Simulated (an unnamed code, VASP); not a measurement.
# ReW (ReW in the B2 ordering) in two plane-wave programs

Aim: how closely do two programs agree when they are given the same cell, functional and k mesh? The cell is generated by rule, not measured, and may not be a known phase. The cell is taken from a series of runs on this material, whose earlier steps may have relaxed, scaled, displaced or heated it; both programs get it as it stands.

Main program and level: unnamed code; plane waves, with VASP 6.6.1 beside it; PBE.

The structure was built from a prototype and need not be the compound's stable phase.

## (1) The structure

It takes space group Pm-3m (No. 221, cubic). The conventional cell has a = 3.124 Å, b = 3.124 Å, c = 3.124 Å, α = 90.00°, β = 90.00°, γ = 90.00°. Re has 8 W at 2.71 Å nearest. W has 8 Re at 2.71 Å nearest. Farther neighbours are not listed.

As a file:

```cif
data_structure
_symmetry_space_group_name_H-M 'P 1'
_symmetry_Int_Tables_number 1
_cell_length_a 3.1237
_cell_length_b 3.1237
_cell_length_c 3.1237
_cell_angle_alpha 90.000
_cell_angle_beta 90.000
_cell_angle_gamma 90.000
_cell_volume 30.48
loop_
_atom_site_label
_atom_site_type_symbol
_atom_site_fract_x
_atom_site_fract_y
_atom_site_fract_z
_atom_site_occupancy
Re1 Re 0.00000 0.00000 0.00000 1
W2 W 0.50000 0.50000 0.50000 1
```

## (2) the unnamed code: relaxation of cell and atoms, PBE

The unnamed code runs on its PAW soft_1 files.

The relaxed volume is the usual yardstick between codes: in a stiff, nearly cubic crystal its relative difference is about their pressure difference at one cell divided by the bulk modulus.

Input file input.yaml:

```yaml
crystal:
  lattice:
    - [3.12372, 0.0, 0.0]
    - [0.0, 3.12372, 0.0]
    - [0.0, 0.0, 3.12372]
  atoms:
    - { symbol: Re, position: [0.0, 0.0, 0.0] }
    - { symbol: W, position: [0.5, 0.5, 0.5] }
kpoints:
  mp_grid: { grid: [10, 10, 10] }
hamiltonian:
  xc: pbe
  pseudopotentials: { kind: paw, paw: { folder: soft_1 } }
scf:
  occupations: { method: gaussian, width: 0.1 }
output:
  forces: true
  stress: true
  eigenvalues: true
  write_density: true
  write_potential: true
  elf: true
  volumetric_format: npy
relax:
  adjacent_minimum: "off"
  f_tol: 0.005
  max_steps: 80
  cell: { stress_tol: 0.05 }
```

The run is started by

```
$ dft run input.yaml --threads 4 --pin off --max-ram 12288MiB --backend cpu --events-out ev --progress --plain --runs-dir out
```

Numbers of over 12 decimals in the logs are rounded to 6 here.

What it wrote:

```text
Engine: dft, aarch64-unknown-linux-gnu
Pseudopotentials: kind: paw
Pseudopotential: Re, paw, valence charge 15, recommended cutoff 420 eV (normal), soft_1/Re.paw
Pseudopotential: W, paw, valence charge 14, recommended cutoff 420 eV (normal), soft_1/W.paw
Functional definition: PBE
  parameter kappa = 0.804
  parameter beta = 0.066725
  exchange = pbe_x(kappa = kappa, mu = beta*pi^2/3)
  correlation = pbe_c(beta = beta)
Crystal: 2 atoms, lattice volume = 30.480 Å³
Basis set: ecut = 420 eV, 619 PW (Γ), exchange–correlation on 48×48×48 points (8 copies of the dense FFT grid, shifted against one another)
Bands: 19, of which v1, the nominal top of the filled ones, is band 15 counted from 1 (14 counted from 0)
Symmetry: 48 space group operations
Space group: Pm-3m (ITA 221), of the structure as read, at distance tolerance 3.1e-5 Å
k-points: 56 of 1000
Non-local potential: Re, projectors of the file, l = 0: 3, l = 1: 2, l = 2: 2, l = 3: 1
Non-local potential: W, projectors of the file, l = 0: 3, l = 1: 2, l = 2: 2, l = 3: 1
PAW form: soft (Blöchl's): semilocal exchange-correlation on the pseudo side does not see the compensation charge
PAW one-centre angular grid: Re, 590 points (default); XC on 64 Gauss nodes
PAW one-centre angular grid: W, 590 points (default); XC on 64 Gauss nodes
Initial density: superposition of atomic densities (chi_scale 0.1, normalization cell, long waves kept (reshape's long-wave potential 0.00 eV rms))
Initial wavefunctions: pseudopotential atomic-orbital guess
Functional: x = pbe(κ = 0.804, μ = 0.219515), c = pbe(β = 0.066725)
SCF iter   1: F=—  HF=-21255.935159 eV  |F-HF|=—  |Δ(HF+E_count)|=         —  Δρ=9.35e-2  dr2=4.10e0  ethr=3.10e-3  ⟨swp⟩=4.4  Hψ=4214  notcnv=0
preconditioner: auto → none  [metal: Δε(μ)=0.014 eV  Ē_g=6.535 eV  σ=0.100 eV  W_gap=0.08  n_scr=6 (ndim 8)  ℏωp=24.3 eV  f_vac=0.000  D(μ)=1.82/eV (n_scr^D=18)  sad-step TF]
SCF iter   2: F=—  HF=-21255.482604 eV  |F-HF|=—  |Δ(HF+E_count)|=   4.53e-1  Δρ=6.79e-2  dr2=2.43e0  ethr=3.10e-3  ⟨swp⟩=2.0  Hψ=1736  notcnv=0  defer=20
SCF iter   3: F=—  HF=-21255.011113 eV  |F-HF|=—  |Δ(HF+E_count)|=   4.71e-1  Δρ=7.56e-3  dr2=7.34e-3  ethr=3.10e-3  ⟨swp⟩=2.1  Hψ=1697  notcnv=0  defer=20
SCF iter   4: F=—  HF=-21255.011496 eV  |F-HF|=—  |Δ(HF+E_count)|=   3.83e-4  Δρ=1.81e-3  dr2=4.78e-4  ethr=2.53e-5  ⟨swp⟩=2.0  Hψ=2081  notcnv=0  defer=23
SCF iter   5: F=—  HF=-21255.011615 eV  |F-HF|=—  |Δ(HF+E_count)|=   1.18e-4  Δρ=4.11e-4  dr2=5.72e-5  ethr=1.65e-6  ⟨swp⟩=2.1  Hψ=1441  notcnv=0  defer=23
SCF iter   6: F=—  HF=-21255.011615 eV  |F-HF|=—  |Δ(HF+E_count)|=   8.76e-8  Δρ=4.42e-5  dr2=6.71e-7  ethr=1.97e-7  ⟨swp⟩=1.4  Hψ=1092  notcnv=0  defer=23
SCF iter   7: F=-21255.011615 eV  HF=-21255.011615 eV  |F-HF|=1.26e-9  |Δ(HF+E_count)|=   3.74e-8  Δρ=2.71e-6  dr2=2.11e-9  ethr=3.45e-10  ⟨swp⟩=10.0  Hψ=6376  notcnv=0
SCF 1 converged in 7 iterations: F = -21255.011615 eV  dr2 = 2.11e-9
  greatest PAW one-centre occupation: 1.000 electrons in one spin orbital (limit 2), on the Re atom at site 0 (counted from 0), in its partial waves of l = 0
relax step   1: F+E_penalty+E_count = -21255.01161464 eV  Δ(F+E_penalty+E_count) = +0.000e0 eV  max|allowed force component| = 1.175e-28 eV/Å  Δτ_max = 0.0000 Å  P = +7.713 GPa  Ω = 30.480 Å³  (7 SCF iters, dr2 threshold 1.00e-7 eV, accepted)
[...]
relax step   3: F+E_penalty+E_count = -21255.02710271 eV  Δ(F+E_penalty+E_count) = -1.549e-2 eV  max|allowed force component| = 3.090e-30 eV/Å  Δτ_max = 0.0000 Å  P = -0.750 GPa  Ω = 31.235 Å³  energy of the carried Pulay correction = -4.749e-4 eV  (6 SCF iters, accepted)
[...]
relax step   4: F+E_penalty+E_count = -21255.02731161 eV  Δ(F+E_penalty+E_count) = -2.089e-4 eV  max|allowed force component| = 4.404e-30 eV/Å  Δτ_max = 0.0000 Å  P = -0.029 GPa  Ω = 31.167 Å³  energy of the carried Pulay correction = -4.323e-4 eV  (6 SCF iters, dr2 threshold 2.00e-7 eV, accepted)
[...]
relax step   5: F+E_penalty+E_count = -21255.02776907 eV  Δ(F+E_penalty+E_count) = -4.575e-4 eV  max|allowed force component| = 3.188e-30 eV/Å  Δτ_max = 0.0000 Å  P = -0.031 GPa  Ω = 31.167 Å³  stress off target by 3.05e-2 GPa  SCF on the basis re-selected at this cell (its energy is not comparable with the rows above)  (9 SCF iters)
basis re-selected at this cell: Δ(F+E_penalty+E_count) = -4.575e-4 eV, ΔP = -0.002 GPa vs the last step (what re-selecting the basis moved, of the pressure what is left beyond the Pulay correction that the steps carried, after the strain that the cell walked since its last selection, with what the two solves' SCF thresholds leave and, on support functions, any second-order correction that the steps lacked; it is no m [...]
SCF converged after 9 iterations
Free energy (F): -21255.027769 eV
Harris-Foulkes:  -21255.027769 eV  (|F-HF|=0.00e0)
Internal energy: -21255.016978 eV  (E = F + TS)
E sigma→0 (E₀):  -21255.022374 eV
Entropy (-TS):   -0.010791 eV (-5.396 meV/atom)
Fermi energy:    23.311327 eV
--- Per-component energies (eV) ---
  E_band       = -171.629441
  E_kinetic    = 942.603245
  E_local      = -1351.382009  (includes V_loc(G=0)·N_el)
  E_nonlocal   = 54.711695
  E_hartree    = 508.475449
  E_xc         = -623.700722
  E_vxc        = -520.700736  (∫ρ·V_xc dr)
  E_paw        = -17282.323155  (= ΣΔE_a)
  E_vpaw       = -313.812738  (= ΣTr[D̂ρ^β])
  E_aug_tail   = 0.000205  (compensation charges beyond the density's cutoff)
  E_ewald      = -3503.401685
  E_smearing   = -0.010791  (= −TS)
  E_closure    = -0.000000  (closes the sum)
  Σ components = -21255.027769   (vs F -21255.027769, Δ=0.00e0)
--- Forces (eV/Å), atoms counted from 1 ---
  atom   1  Re    -0.00000000    -0.00000000    -0.00000000
  atom   2  W     -0.00000000     0.00000000     0.00000000
  max |Σ_I F_I| component: 6.25e-30 eV/Å
--- Stress (GPa, compression-positive) ---
       -0.030542       0.000000      -0.000000
       -0.000000      -0.030542       0.000000
       -0.000000       0.000000      -0.030542
  P = ⅓ Tr σ = -0.0305 GPa (-0.305 kbar)
--- Band table (eV; the first three rows and the last of 56) ---
  k-point 0: bands = [... 11 lower, 21.1556, 21.1556, 21.1556, 24.6202, 24.6202, 27.4412, 27.4412, 27.4412]
  k-point 1: bands = [... 11 lower, 21.1354, 21.1354, 21.2626, 24.2781, 24.7396, 26.5626, 26.5626, 27.2171]
  k-point 2: bands = [... 11 lower, 21.1101, 21.1101, 21.5782, 23.3885, 25.0586, 25.1197, 25.1197, 26.6085]
  k-point 55: bands = [... 11 lower, 19.7331, 19.7331, 19.7331, 24.8930, 24.8930, 26.2589, 26.2589, 28.7789]
--- Relaxed structure (4 steps of the walk, 3 accepted, 1 SCFs on fresh bases) ---
  F+E_penalty+E_count = -21255.02776907 eV   max|allowed force component| = 3.188e-30 eV/Å   (the final SCF, on the basis selected at the relaxed cell)
  cell:  # Å, volume = 31.1666 Å³
    - [3.146998, 0, 0]
    - [0, 3.146998, 0]
    - [0, 0, 3.146998]
  atoms:
    - { symbol: Re, position: [0, 0, 0] }
    - { symbol: W, position: [0.5, 0.5, 0.5] }
```

It took 3 s on 4 threads of Arm Neoverse V2, shared host; peak memory 0.34 GiB.

The column dr2 measures how far the density is from self-consistency, as an energy; F and HF (Harris–Foulkes) agree once it is small.

[end of part 1 of 2]

[Lines on the potential files, build, host, timing and source positions are cut from VASP's logs without a mark.]

[Logs are printed without paths, hosts, clocks, repeated set-up lines and the standing remarks that a program may print on its own settings, such as how far it seeks lower states.]

[Hosts, paths, dates, database ids (printed as entryN), source tags and the programs' standing remarks are cut or masked in the printed files.]

[VASP runs that did not converge can be left out without a line of their own.]
